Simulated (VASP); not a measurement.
Data:

```
CELL_PARAMETERS angstrom
      3.22982     0.00000     0.00000
     -1.61491     2.79711     0.00000
      0.00000     0.00000    30.63754
ATOMIC_POSITIONS crystal
  Zr 0.66667 0.33333 0.37198
  Zr 0.33333 0.66667 0.29270
  Zr 0.66667 0.33333 0.54214
  Zr 0.33333 0.66667 0.45786
  Zr 0.66667 0.33333 0.70730
  Zr 0.33333 0.66667 0.62802
```

Calculation: PBE GGA, VASP's PBE PAW potentials (set 64) (plane waves; VASP). Numerical set-up: PREC = Normal, 400 eV cut-off, 10×10×1 Γ-centred mesh, first-order Methfessel-Paxton smearing of 0.10 eV, potentials Zr_sv.

Q: Estimate the energy per atom (σ→0), band gap (on the k-mesh) with the smallest direct gap where there is one.

A: 
```yaml
band gap (on the k-mesh): none (metal, semimetal or under 0.01 eV)
energy per atom (σ→0): -8.218 eV/atom
```

Only differences to runs with the same potentials and settings are physical.

The cell is a thin slab with vacuum, built from Zr (hcp): (001) face.
